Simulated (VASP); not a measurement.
Calculation: PBE GGA, VASP's PBE PAW potentials (set 64) (plane waves; VASP).

VASP ran on this input.

INCAR:
```
SYSTEM=Na2PdC2
PREC=Accurate; ENCUT=500; LREAL=.FALSE.
LASPH=.TRUE.
EDIFF=1E-6; NELM=100; ALGO=Normal
LMAXMIX=4
ISMEAR=0; SIGMA=0.05
GGA=PE
LWAVE=.TRUE.; LCHARG=.FALSE.
```

KPOINTS:
```
Automatic mesh
0
Gamma
4 4 4
0 0 0
```

POSCAR:
```
Na2PdC2
1
    4.5129646388     0.0000000000     0.0000000000
   -2.2564823194     3.9083417991     0.0000000000
    0.0000000000     0.0000000000     5.2673068404
Na Pd C
2 1 2
Direct
  0.3333330000   0.6666670000   0.7201272702
  0.6666670000   0.3333330000   0.2798727298
  0.0000000000   0.0000000000   0.0000000000
  0.0000000000   0.0000000000   0.6203973786
  0.0000000000   0.0000000000   0.3796026214
```

POTCAR, in this order: Na_pv Pd C (PBE.64 set). Program: vasp_std.

Output of the run:

### OSZICAR
```
       N       E                     dE             d eps       ncg     rms          rms(c)
DAV:   1     0.269136268449E+03    0.26914E+03   -0.15685E+04   520   0.162E+03
DAV:   2    -0.288868592513E+01   -0.27202E+03   -0.25690E+03   568   0.417E+02
DAV:   3    -0.288518389027E+02   -0.25963E+02   -0.25194E+02   668   0.130E+02
DAV:   4    -0.298038349597E+02   -0.95200E+00   -0.93814E+00   624   0.249E+01
DAV:   5    -0.298415381884E+02   -0.37703E-01   -0.37672E-01   632   0.492E+00    0.133E+01
DAV:   6    -0.265036800614E+02    0.33379E+01   -0.95743E+00   580   0.211E+01    0.543E+00
DAV:   7    -0.262157296249E+02    0.28795E+00   -0.31730E+00   576   0.128E+01    0.367E+00
DAV:   8    -0.261668483480E+02    0.48881E-01   -0.21390E-01   588   0.408E+00    0.161E+00
DAV:   9    -0.261615141435E+02    0.53342E-02   -0.46926E-02   552   0.165E+00    0.247E-01
DAV:  10    -0.261627465162E+02   -0.12324E-02   -0.29649E-03   616   0.479E-01    0.144E-01
DAV:  11    -0.261633529828E+02   -0.60647E-03   -0.96283E-04   540   0.233E-01    0.367E-02
DAV:  12    -0.261633897669E+02   -0.36784E-04   -0.50254E-05   640   0.494E-02    0.149E-02
DAV:  13    -0.261634005188E+02   -0.10752E-04   -0.15088E-05   548   0.288E-02    0.392E-03
DAV:  14    -0.261634009182E+02   -0.39939E-06   -0.16465E-06   480   0.107E-02
   1 F= -.26163401E+02 E0= -.26163401E+02  d E =-.704751E-15
```

OUTCAR:
```
------------------------ aborting loop because EDIFF is reached ----------------------------------------
  FORCE on cell =-STRESS in cart. coord.  units (eV):
  Direction    XX          YY          ZZ          XY          YZ          ZX
  --------------------------------------------------------------------------------------
  Total        0.0065682      0.0065682      0.0007097      0.0000000      0.0000000     -0.0000000
  in kB        0.1132698      0.1132698      0.0122382      0.0000000      0.0000000     -0.0000000
  external PRESSURE =       0.0795926 kB  Pullay stress =       0.0000000 kB
  volume of cell :       92.91
      direct lattice vectors                 reciprocal lattice vectors
     4.512964639  0.000000000  0.000000000     0.221583832  0.127931493  0.000000000
    -2.256482319  3.908341799  0.000000000     0.000000000  0.255862985  0.000000000
     0.000000000  0.000000000  5.267306840     0.000000000  0.000000000  0.189850341
  FREE ENERGIE OF THE ION-ELECTRON SYSTEM (eV)
  ---------------------------------------------------
  free  energy   TOTEN  =       -26.1634009182 eV

  energy  without entropy=      -26.1634009182  energy(sigma->0) =      -26.16340092
```
(Selected blocks of OUTCAR.)

The structure comes from a computed database's Na2PdC2 entry (P-3m1); how it stands against other phases isn't given here. It was relaxed first.
